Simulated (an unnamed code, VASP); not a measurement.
**TiSe: VASP beside the unnamed code**

File INCAR:

```
ALGO     = Normal         # electronic algorithm
EDIFF    = 1E-7           # SCF threshold, eV
ENCUT    = 520            # plane-wave cutoff, eV
GGA      = PS             # functional
ISIF     = 2              # what is computed and relaxed
ISMEAR   = -1             # smearing method
LASPH    = True           # aspherical terms in the spheres
LCHARG   = True           # write CHGCAR
LELF     = True           # ELF
LREAL    = False          # projectors in reciprocal space
LVHAR    = True         
LWAVE    = False          # write WAVECAR
NBANDS   = 26             # bands
NELM     = 60             # most SCF steps
PREC     = Accurate       # precision mode
SIGMA    = 0.05           # smearing width, eV
```

The input KPOINTS:

```
k-points
0
Gamma
  9 9 5
```

POSCAR

```
TiSe
1.0
    3.5590000000      0.0000000000      0.0000000000
   -1.7795000000      3.0821844121      0.0000000000
    0.0000000000      0.0000000000      6.2200000000
Se Ti
2 2
Direct
    0.6666666667      0.3333333333      0.7500000000
    0.3333333333      0.6666666667      0.2500000000
    0.0000000000      0.0000000000      0.5000000000
    0.0000000000      0.0000000000      0.0000000000
```

The input input.yaml:

```yaml
crystal:
  lattice:
    - [3.559, 0.0, 0.0]
    - [-1.7795, 3.0821844121, 0.0]
    - [0.0, 0.0, 6.22]
  atoms:
    - { symbol: Se, position: [0.6666666667, 0.3333333333, 0.75] }
    - { symbol: Se, position: [0.3333333333, 0.6666666667, 0.25] }
    - { symbol: Ti, position: [0.0, 0.0, 0.5] }
    - { symbol: Ti, position: [0.0, 0.0, 0.0] }
hamiltonian:
  xc: pbesol
  pseudopotentials: { kind: paw }
kpoints:
  mp_grid: { grid: [9, 9, 5] }
scf:
  occupations: { method: fermi_dirac, width: 0.05 }
output:
  forces: true
  stress: true
  eigenvalues: true
```

Alike in both runs: task single point; functional PBEsol; k mesh 9 × 9 × 5; occupations fermi-dirac, width 0.05 eV; no spin polarisation.

|  | VASP | unnamed code |
| --- | --- | --- |
| version | VASP 6.6.1 | unnamed code |
| potentials or method | VASP PAW PBE potentials, release 64 (Se, Ti_sv) | unnamed-code PAW |
| plane-wave cutoff (eV) | 520 | 420 |
| valence electrons in the cell | 36 | 56 |

VASP gave:

* gap on the k mesh at the Fermi level (eV): none
* pressure (GPa): -0.4
* largest component of the traceless stress (GPa): 6.63

Task: Estimate the unnamed code's values.

Result: gap on the k mesh at the Fermi level (eV): none; pressure (GPa): -0.6; largest component of the traceless stress (GPa): 6.62.

A gap of «none» marks a metal or a gap that the smearing closes. The functional is the same, so the differences come from potentials, cutoffs and numerics. The two sets of potentials don't hold the same shells in valence.

Caveats: the PAW data sets were made with another functional, which shifts forces and pressure a little (VASP); the PAW data sets come from PBE, with cores solved anew for the run's functional, which leaves a small shift of forces and pressure (unnamed code).

How long it took:

- unnamed code: 4.8 s of wall time on 1 thread of an Intel Xeon at 2.3 GHz, started by `dft run input.yaml --threads 1 --pin off --max-ram 3584MiB --backend cpu --events-out ev --progress --plain --runs-dir out`.

Each run was timed once on a host shared with other jobs, which can slow it. A run may also have computed things that aren't shown. The unnamed code was a development build.
